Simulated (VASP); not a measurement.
# LiH7C23N in VASP: single point with PBE

Aim: the single point of LiH7C23N with PBE.

Everything below comes from runs of VASP 6.6.1. Logs are shortened: lines on timing, memory, paths and dates and some standing lists are left out, and cuts for length are marked.

### 1 The cell of the first run

The cell holds a slab with vacuum, 32 atoms: a = 5.044 Å, b = 5.044 Å, c = 21.734 Å, α = 90.00°, β = 90.00°, γ = 60.00°.

### 2 Single point, PBE

The input, INCAR:

```
SYSTEM = LiH7C23N
  PREC = Accurate
  ENCUT = 520
  EDIFF = 1E-7
  ISMEAR = -1
  SIGMA = 0.02
  LREAL = Auto
  LASPH = .TRUE.
  NELM = 80
  ALGO = Normal
  ISIF = 2
  LWAVE = .FALSE.
  LCHARG = .TRUE.
  LDIPOL = .TRUE.
  IDIPOL = 3
  DIPOL = 0.5 0.5 0.481
  GGA = PE
  LELF = .TRUE.
  LVHAR = .TRUE.
  LVACPOTAV = .TRUE.
  NBANDS = 76
```

The input, KPOINTS:

```
Automatic mesh
0
G
  6 6 1
  0 0 0
```

The input, POSCAR:

```
LiH7C23N
1.0
    5.0444997770      0.0000000000      0.0000000000
    2.5222498885      4.3686649563      0.0000000000
    0.0000000000      0.0000000000     21.7336689229
Li H C N
1 7 23 1
Direct
    0.0000000000      0.0000000000      0.6818782377
    0.5008050475     -0.0016100949      0.6367063093
   -0.0016100949      0.5008050475      0.6367063093
    0.5008050475      0.5008050475      0.6367063093
    0.0000000000      0.0000000000      0.3220809160
    0.5000000000      0.0000000000      0.3220809160
    0.0000000000      0.5000000000      0.3220809160
    0.5000000000      0.5000000000      0.3220809160
    0.0000000000      0.0000000000      0.5860258392
    0.5005344418     -0.0010688835      0.5851038192
   -0.0010688835      0.5005344418      0.5851038192
    0.5005344418      0.5005344418      0.5851038192
    0.3333333333      0.3333333333      0.5634017503
    0.8347708648      0.8347708648      0.5636779121
    0.3304582703      0.8347708648      0.5636779121
    0.8332657722      0.3334684556      0.4914600230
    0.3333333333      0.3333333333      0.4916405583
    0.8332657722      0.8332657722      0.4914600230
    0.3334684556      0.8332657722      0.4914600230
    0.1665951287      0.1665951287      0.4681183491
    0.6668097426      0.1665951287      0.4681183491
    0.1665951287      0.6668097426      0.4681183491
    0.6666666667      0.6666666667      0.4680403758
    0.1666666667      0.1666666667      0.3968428950
    0.6666666667      0.1666666667      0.3968428950
    0.1666666667      0.6666666667      0.3968428950
    0.6666666667      0.6666666667      0.3968428950
    0.0000000000      0.0000000000      0.3731537470
    0.5000000000      0.0000000000      0.3731537470
    0.0000000000      0.5000000000      0.3731537470
    0.5000000000      0.5000000000      0.3731537470
    0.8347708648      0.3304582703      0.5636779121
```

Potentials or basis: VASP PAW PBE potentials, release 64 (Li_sv, H, C, N).

Launch:

```
cat potpaw_PBE.64/Li_sv/POTCAR potpaw_PBE.64/H/POTCAR potpaw_PBE.64/C/POTCAR potpaw_PBE.64/N/POTCAR > POTCAR
mpirun -np 1 vasp_std > vasp.out
```

OUTCAR:

```text
SYSTEM = LiH7C23N
   PREC = Accurate
   ENCUT = 520
   EDIFF = 1E-7
   ISMEAR = -1
   LREAL = Auto
   LASPH = .TRUE.
   NELM = 80
   ISIF = 2
   GGA = PE

 ion  position               nearest neighbor table
   1  0.000  0.000  0.682-   9 2.08
   2  0.501  0.998  0.637-  10 1.12
   3  0.998  0.501  0.637-  11 1.12
   4  0.501  0.501  0.637-  12 1.12
   5  0.000  0.000  0.322-  28 1.11
   6  0.500  0.000  0.322-  29 1.11
   7  0.000  0.500  0.322-  30 1.11
   8  0.500  0.500  0.322-  31 1.11
   9  0.000  0.000  0.586-  15 1.52  32 1.52  14 1.52   1 2.08
  10  0.501  0.999  0.585-   2 1.12  14 1.53  15 1.53  13 1.54
  11  0.999  0.501  0.585-   3 1.12  14 1.53  32 1.53  13 1.54
  12  0.501  0.501  0.585-   4 1.12  32 1.53  15 1.53  13 1.54
  13  0.333  0.333  0.563-  11 1.54  10 1.54  12 1.54  17 1.56
  14  0.835  0.835  0.564-   9 1.52  10 1.53  11 1.53  18 1.57
[... 16 lines left out ...]
  31  0.500  0.500  0.373-   8 1.11  26 1.54  25 1.54  27 1.54
  32  0.835  0.330  0.564-   9 1.52  12 1.53  11 1.53  16 1.57

  LATTYP: Found a hexagonal cell.
 ALAT       =     5.0444997770
 C/A-ratio  =     4.3083893118

  Lattice vectors:

 A1 = (  -2.5222498885,  -4.3686649563,   0.0000000000)
 A2 = (   5.0444997770,   0.0000000000,   0.0000000000)
 A3 = (   0.0000000000,   0.0000000000,  21.7336689229)

Analysis of symmetry for initial positions (statically):
=====================================================================
 Subroutine PRICEL returns:
 Original cell was already a primitive cell.

 Routine SETGRP: Setting up the symmetry group for a
 hexagonal supercell.

 Subroutine GETGRP returns: Found  2 space group operations
 (whereof  2 operations were pure point group operations)
 out of a pool of 24 trial point group operations.

The static configuration has the point symmetry C_1h.

Analysis of symmetry for dynamics (positions and initial velocities):
=====================================================================
 Subroutine PRICEL returns:
 Original cell was already a primitive cell.

 Routine SETGRP: Setting up the symmetry group for a
 hexagonal supercell.

 Subroutine GETGRP returns: Found  2 space group operations
 (whereof  2 operations were pure point group operations)
 out of a pool of 24 trial point group operations.

The dynamic configuration has the point symmetry C_1h.

 Subroutine INISYM returns: Found  2 space group operations
 (whereof  2 operations are pure point group operations),
[... 153 lines left out ...]
   TEBEG  =    0.0;   TEEND  =   0.0 temperature during run
   PSTRESS=    0.0 pullay stress
   NELECT =     107.0000    total number of electrons
   NUPDOWN=      -1.0000    fix difference up-down
   EMIN   =  10.00;   EMAX   =-10.00  energy-range for DOS
   EFERMI =   0.00;   METHOD = LEGACY
   ISMEAR =    -1;   SIGMA  =   0.02  broadening in eV -4-tet -1-fermi 0-gaus
   EFERMI_NEDOS =   21; number of points for ismear=-14 and -15
   IALGO  =     38    algorithm
   IMIX   =      4    mixing-type and parameters
     AMIX     =   0.40;   BMIX     =  1.00
     AMIX_MAG =   1.60;   BMIX_MAG =  1.00
  volume/ion in A,a.u.               =      14.97       101.01
  Fermi-wavevector in a.u.,A,eV,Ry     =   0.993351  1.877161 13.425501  0.986746
  Thomas-Fermi vector in A             =   2.125227
   LORBIT       =      0    0 simple, 1 ext, 2 COOP (PROOUT), +10 PAW based schemes
   GGA     = PE    functional components
   LHFCALC =     F    Hartree Fock is set to
   AEXX    =    0.0000 exact exchange contribution
   IVDW    =     0    specifies the selected vdW correction
   LEPSILON=     F    determine dielectric tensor
   LRPA    =     F    only Hartree local field effects (RPA)
 non-spin polarized calculation
  energy-cutoff  :      520.00
  volume of cell :      478.96
 maximum number of plane-waves:     12957
 NGX is ok and might be reduce to    40
   NGX = 19   NGY = 19   NGZ = 81

 dipolmoment           0.000000      0.000000     -0.041036 electrons x Angstroem

 number of electron     106.9999992 magnetization

 dipolmoment           0.000000      0.000000      0.238303 electrons x Angstroem

 Free energy of the ion-electron system (eV)
  ---------------------------------------------------
  ext. energy  EPLUGINS =         0.00000000
  ---------------------------------------------------
  free energy    TOTEN  =      -241.39790538 eV

  energy without entropy =     -241.39217777  energy(sigma->0) =     -241.39504157

 E-fermi :   2.5838     XC(G=0):  -5.6757

 val. band max:        2.5768240031   @ k =   0.3333   0.0000   0.0000
 cond. band min:       2.6454340089   @ k =   0.1667   0.0000   0.0000
 fundamental gap:      0.0686100059
 Fermi energy:         2.5838069898

 k-point     1 :       0.0000    0.0000    0.0000
  band No.  band energies     occupation
      1     -45.6143      2.00000
      2     -22.4995      2.00000
      3     -20.6757      2.00000
      4     -18.4615      2.00000
      5     -17.6100      2.00000
      6     -16.1962      2.00000
[... 873 lines left out ...]
     64       6.1919      0.00000
     65       6.2271      0.00000
 [bands above 65 left out]

------------------------ aborting loop because EDIFF is reached ----------------------------------------

  FORCE on cell =-STRESS in cart. coord.  units (eV):
  Direction    XX          YY          ZZ          XY          YZ          ZX
  --------------------------------------------------------------------------------------
  -------------------------------------------------------------------------------------
  Total       -2.2313414     -2.4892315      1.8506488      0.0000000     -0.5165568      0.0000000
  in kB       -7.4640873     -8.3267586      6.1906280      0.0000000     -1.7279403      0.0000000
  external PRESSURE =      -3.2000727 kB  Pullay stress =       0.0000000 kB

 VOLUME and BASIS-vectors are now :
 -----------------------------------------------------------------------------
  energy-cutoff  :      520.00
  volume of cell :      478.96
      direct lattice vectors                 reciprocal lattice vectors
     5.044499777  0.000000000  0.000000000     0.198235711 -0.114451441  0.000000000
     2.522249889  4.368664956  0.000000000     0.000000000  0.228902882  0.000000000
     0.000000000  0.000000000 21.733668923     0.000000000  0.000000000  0.046011559

 POSITION                                       TOTAL-FORCE (eV/Angst)
 -----------------------------------------------------------------------------------
      0.00000      0.00000     14.81972        -0.000000      0.022532      0.784814
      5.04450      4.36163     13.83796        -0.000000      0.030789     -0.085909
      6.29953      2.18785     13.83796        -0.270732     -0.193412     -0.125297
      3.78947      2.18785     13.83796         0.270732     -0.193412     -0.125297
      0.00000      0.00000      7.00000        -0.000000      0.007985      0.087552
      2.52225      0.00000      7.00000        -0.000000      0.004418      0.098982
[... 24 lines left out ...]
      3.78337      2.18433      8.11000        -0.030527      0.024810      0.692930
      5.04450      1.44366     12.25079        -0.000000     -0.032196     -0.982884
 -----------------------------------------------------------------------------------
    total drift:                                0.000000     -0.002253      0.161682

  FREE ENERGIE OF THE ION-ELECTRON SYSTEM (eV)
  ---------------------------------------------------
  free  energy   TOTEN  =      -241.3979053773 eV

  energy  without entropy=     -241.3921777686  energy(sigma->0) =     -241.39504157

 vacuum level on the upper side and lower side of the slab         6.087         4.074
```

It took 21 min on 1 thread of Intel Xeon Platinum 8375C at 2.90GHz (Ice Lake), shared host; peak memory 0.73 GiB.

Results:

```yaml
Free_energy: -241.3979 eV
Largest_force: 1.590 eV/Å
Band_gap_on_the_k_mesh: zero (an odd number of electrons rules out a gap without spin polarisation)
```

Forces on the atoms (eV/Å):
```
Li   0.000  0.023  0.785
H    0.000  0.031 -0.086
H   -0.271 -0.193 -0.125
H    0.271 -0.193 -0.125
H    0.000  0.008  0.088
H    0.000  0.004  0.099
H   -0.003 -0.006  0.079
H    0.003 -0.006  0.079
C    0.000 -0.408  1.537
C    0.000 -0.041  0.789
C    0.397  0.302  0.900
C   -0.397  0.302  0.900
C    0.000 -0.730 -0.856
C   -0.497  0.445 -1.248
C    0.497  0.445 -1.248
C    0.000  0.230 -0.589
C    0.000  0.187  0.030
C    0.013 -0.185  0.191
C   -0.013 -0.185  0.191
C    0.148 -0.113  0.235
C   -0.148 -0.113  0.235
C    0.000  0.029 -0.253
C    0.000  0.194 -0.037
C   -0.154  0.131 -0.919
C    0.154  0.131 -0.919
C    0.000 -0.040 -0.860
C    0.000 -0.219 -0.941
C    0.000 -0.043  0.736
C    0.000 -0.007  0.929
C    0.031  0.025  0.693
C   -0.031  0.025  0.693
N    0.000 -0.032 -0.983
```

Caveat: the cutoff is under 1.25 times the usual one of these potentials, so pressure, stress and relaxed cells hold a basis-set (Pulay) error.
